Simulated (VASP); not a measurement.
Data:

```xyz
96
Lattice="10.1254 0.0000 0.0000 0.0000 10.1254 0.0000 0.0000 0.0000 10.1254" Properties=species:S:1:pos:R:3 pbc="T T T"
Hf     5.0482     0.0220    10.1031
Hf     7.6198     2.5070    10.1045
Hf     7.6188     0.0059     2.5088
Hf     0.0000    10.1137    10.1222
Hf     2.5053     2.5068     0.0147
Hf     5.0818     5.0562     0.0253
Hf     7.6148     7.6097    10.0967
Hf     2.5323    10.1056     2.5441
Hf     5.0390     2.5027     2.5024
Hf     7.6216     5.0774     2.5059
Hf     5.0675    10.1195     5.0575
Hf     7.6201     2.5057     5.0927
Hf     7.5804    10.1073     7.5889
Hf     0.0157     5.0867    10.1073
Hf     2.5247     7.6050     0.0211
Hf     0.0243     2.4991     2.5066
Hf     2.5261     5.0228     2.5278
Hf     5.0964     7.6317     2.4976
Hf     0.0176     0.0282     5.0803
Hf     2.5313     2.5401     5.0488
Hf     7.6297     7.6263     5.0282
Hf     2.5158    10.1239     7.6065
Hf     5.0751     2.5423     7.6081
Hf     7.5913     5.0274     7.5975
Hf     0.0353     7.6048     2.5186
Hf    10.1031     5.0532     5.0445
Hf     2.4829     7.6187     5.0992
Hf    10.1081     2.5116     7.6158
Hf     2.5216     5.0472     7.6056
Hf     5.0345     7.6178     7.6359
Hf    10.0960     7.6019     7.5991
O      6.2353     1.1838     1.1392
O      8.6347     3.6558     3.6337
O      8.9787     3.8710     1.1286
O      1.4838     6.4671     3.6419
O      8.9718     1.1786     3.9017
O      1.4898     3.6709     6.4832
O      1.1572     1.1807     1.1780
O      3.4804     3.4740     3.4718
O      3.9034     3.8356     1.0778
O      6.5187     6.5328     3.5969
O      6.2873     6.2576     1.0820
O      8.7471     8.7475     3.6519
O      8.9549     8.9419     1.1527
O      1.4139     1.3903     3.6939
O      3.9051     1.0641     3.8627
O      6.6571     3.4581     6.6661
O      6.0215     4.1256     4.1178
O      8.6116     6.4629     6.4695
O      9.0378     6.2564     3.8513
O      1.3549     8.7792     6.4571
O      6.2805     1.0603     6.1989
O      8.7288     3.6869     8.7139
O      9.0390     3.8378     6.2061
O      1.3741     6.3894     8.7321
O      8.9296     1.1773     8.9795
O      1.3901     3.6894     1.4022
O      1.1853     6.2742     1.1436
O      3.6322     8.6220     3.6314
O      3.8829     8.9432     1.1415
O      6.4762     1.4845     3.6413
O      1.0971     3.8760     3.8960
O      3.4606     6.6405     6.6693
O      4.0536     6.0988     4.0866
O      6.4839     8.6224     6.4935
O      6.2579     9.0111     3.8783
O      8.7415     1.3560     6.4590
O      1.1711     1.1917     6.2467
O      3.6524     3.6753     8.6323
O      4.1138     4.1550     6.0060
O      6.4646     6.4621     8.6393
O      6.0490     6.0898     6.0604
O      8.7607     8.7871     8.7453
O      8.9688     8.9429     6.2200
O      1.3465     1.3404     8.7632
O      3.8577     1.1941     8.9738
O      6.4821     3.6631     1.4906
O      6.2401     3.8795     9.0398
O      8.7618     6.4226     1.3752
O      8.9633     6.2704     8.9510
O      1.3661     8.7899     1.3775
O      1.1617     8.9523     3.9063
O      3.6535     1.5082     6.4827
O      1.0261     6.2898     6.2065
O      3.6896     8.7802     8.7544
O      3.8728     9.0384     6.2368
O      6.4180     1.3855     8.7004
O      1.1522     3.8389     8.9858
O      3.6718     6.4521     1.5207
O      3.8964     6.2849     9.1115
O      6.4547     8.7574     1.3777
O      6.2341     8.9489     8.9650
O      8.7548     1.3704     1.3837
O      1.1700     8.9032     8.9721
O      3.6746     1.3546     1.3961
Si     5.0546     5.1665     5.0679
```
Cell charge +1.

Computed with PBE GGA, VASP's PBE PAW potentials (set 64) (plane waves; VASP 6.6.1). Settings: PREC = Normal, LREAL = Auto, ISYM = 0, NELECT = 511.0, EDIFF = 1E-5, 400 eV cut-off, 1×1×1 Γ-centred mesh, Gaussian smearing of 0.050 eV, potentials Hf O Si. Starting moments (MAGMOM): 96*0.0104. The cell's moment is fixed (NUPDOWN = 1).

At this cut-off the stress carries a Pulay error, which pulls relaxed volumes low. The cell is charged, with a uniform compensating background. The supercell is sampled at Γ alone, which is coarse: total energies, pressure and levels can be off, energies of defects by several tenths of an eV.

Problem. The ions are relaxed. What does this cell relax into?

Solution. 
```xyz
96
Lattice="10.1254 0.0000 0.0000 0.0000 10.1254 0.0000 0.0000 0.0000 10.1254" Properties=species:S:1:pos:R:3 pbc="T T T"
Hf     5.0620     0.0004     0.0001
Hf     7.6013     2.5265     0.0207
Hf     7.5838     0.0290     2.5405
Hf     0.0001     0.0007    10.1248
Hf     2.5223     2.5233    10.1070
Hf     5.0622     5.0630     0.0003
Hf     7.6018     7.6012    10.1047
Hf     2.5386    10.0966     2.5435
Hf     5.0209     2.5183     2.5160
Hf     7.6069     5.1013     2.5187
Hf     5.0621     0.0004     5.0628
Hf     7.6040     2.5231     5.1031
Hf     7.5832    10.0982     7.5844
Hf     0.0001     5.0627    10.1248
Hf     2.5224     7.6020     0.0186
Hf    10.1023     2.5353     2.5332
Hf     2.5182     5.0261     2.5187
Hf     5.1034     7.6079     2.5150
Hf    10.1249     0.0004     5.0631
Hf     2.5206     2.5234     5.0208
Hf     7.6067     7.6043     5.0225
Hf     2.5392     0.0292     7.5821
Hf     5.1025     2.5195     7.6094
Hf     7.6062     5.0257     7.6061
Hf     0.0206     7.5937     2.5317
Hf    10.1253     5.0624     5.0628
Hf     2.5198     7.6035     5.1031
Hf     0.0207     2.5326     7.5934
Hf     2.5194     5.0993     7.6056
Hf     5.0218     7.6078     7.6094
Hf    10.1040     7.5922     7.5927
O      6.2195     1.1955     1.1498
O      8.6204     3.6842     3.6627
O      8.9493     3.8842     1.1528
O      1.5041     6.4444     3.6599
O      8.9565     1.1916     3.9261
O      1.5038     3.6846     6.4626
O      1.1617     1.1943     1.1389
O      3.5266     3.5356     3.5139
O      3.8743     3.8528     1.0647
O      6.5975     6.5922     3.5157
O      6.2513     6.2711     1.0654
O      8.7333     8.7522     3.6388
O      8.9604     8.9362     1.1395
O      1.3913     1.3753     3.6386
O      3.8791     1.1050     3.8998
O      6.5982     3.5350     6.6106
O      6.0381     4.0790     4.1078
O      8.6200     6.4425     6.4619
O      9.0386     6.2665     3.8954
O      1.3909     8.7533     6.4866
O      6.2423     1.1054     6.2283
O      8.7443     3.6775     8.7265
O      9.0383     3.8594     6.2295
O      1.3796     6.4445     8.7250
O      8.9611     1.1922     8.9855
O      1.3786     3.6796     1.3991
O      1.1750     6.2463     1.1504
O      3.6663     8.6281     3.6544
O      3.9033     8.9295     1.1480
O      6.4583     1.4998     3.6558
O      1.0872     3.8603     3.8966
O      3.5242     6.5931     6.6134
O      4.0847     6.0517     4.1106
O      6.4575     8.6292     6.4675
O      6.2450     9.0239     3.8952
O      8.7313     1.3743     6.4859
O      1.1669     1.1931     6.1986
O      3.6826     3.6953     8.6091
O      4.0865     4.0770     6.0198
O      6.4435     6.4349     8.6081
O      6.0360     6.0511     6.0217
O      8.7197     8.7407     8.7007
O      8.9566     8.9353     6.1988
O      1.4021     1.3811     8.7023
O      3.9043     1.1971     8.9765
O      6.4409     3.6946     1.5175
O      6.2502     3.8572     9.0586
O      8.7454     6.4501     1.3980
O      8.9509     6.2442     8.9722
O      1.4026     8.7425     1.4235
O      1.1687     8.9362     3.9268
O      3.6639     1.4996     6.4712
O      1.0858     6.2686     6.2265
O      3.6557     8.7620     8.7205
O      3.8788     9.0219     6.2260
O      6.4672     1.3679     8.7224
O      1.1732     3.8774     8.9737
O      3.6842     6.4305     1.5180
O      3.8763     6.2741     9.0612
O      6.4664     8.7603     1.4010
O      6.2190     8.9321     8.9736
O      8.7200     1.3883     1.4241
O      1.1605     8.9282     8.9872
O      3.6563     1.3644     1.4048
Si     5.0619     5.0648     5.0647
```
Cell charge +1. The cell ends with 1.00 μB, on the first 30 sites 0.00 0.00 0.00 0.00 0.00 0.00 0.00 0.00 -0.01 -0.01 0.00 -0.01 0.00 0.00 0.00 0.00 -0.01 -0.01 0.00 -0.01 -0.01 0.00 -0.01 -0.01 0.00 0.00 -0.01 0.00 -0.01 -0.01 μB.

Problem. How much energy does the relaxation gain?

Solution. The energy (σ→0) changes by -5.3 meV/atom, in 46 ionic steps.

| step | E(σ→0) (eV) | max force (eV/Å) | pressure (GPa) | volume (Å³) |
|---|---|---|---|---|
| 1 | -968.5675 | 0.838 | -3.01 | 1038.09 |
| 2 | -968.8245 | 0.992 | -3.10 | 1038.09 |
| 3 | -968.8308 | 1.192 | -3.11 | 1038.09 |
| 4 | -968.9529 | 0.474 | -3.11 | 1038.09 |
| 5 | -968.9552 | 0.403 | -3.12 | 1038.09 |
| 6 | -969.0086 | 0.224 | -3.15 | 1038.09 |
| 7 | -969.0102 | 0.282 | -3.16 | 1038.09 |
| 8 | -969.0302 | 0.273 | -3.22 | 1038.09 |
| 9 | -969.0320 | 0.203 | -3.21 | 1038.09 |
| 10 | -969.0477 | 0.170 | -3.23 | 1038.09 |
| 11 | -969.0477 | 0.188 | -3.23 | 1038.09 |
| 12 | -969.0535 | 0.292 | -3.15 | 1038.09 |
| 13 | -969.0537 | 0.248 | -3.17 | 1038.09 |
| 14 | -969.0587 | 0.147 | -3.13 | 1038.09 |
| 15 | -969.0589 | 0.118 | -3.13 | 1038.09 |
| 16 | -969.0620 | 0.223 | -3.12 | 1038.09 |
| 17 | -969.0621 | 0.202 | -3.13 | 1038.09 |
| 18 | -969.0643 | 0.179 | -3.13 | 1038.09 |
| 19 | -969.0646 | 0.108 | -3.16 | 1038.09 |
| 20 | -969.0664 | 0.137 | -3.15 | 1038.09 |
| 21 | -969.0664 | 0.134 | -3.15 | 1038.09 |
| 22 | -969.0675 | 0.192 | -3.13 | 1038.09 |
| 23 | -969.0676 | 0.121 | -3.16 | 1038.09 |
| 24 | -969.0685 | 0.156 | -3.14 | 1038.09 |
| 25 | -969.0686 | 0.082 | -3.18 | 1038.09 |

The cell is a supercell with a defect, built from HfO2 (fluorite, the high-temperature cubic form, which is unstable at 0 K; the monoclinic form is the stable one): Si_Hf, charge +1.
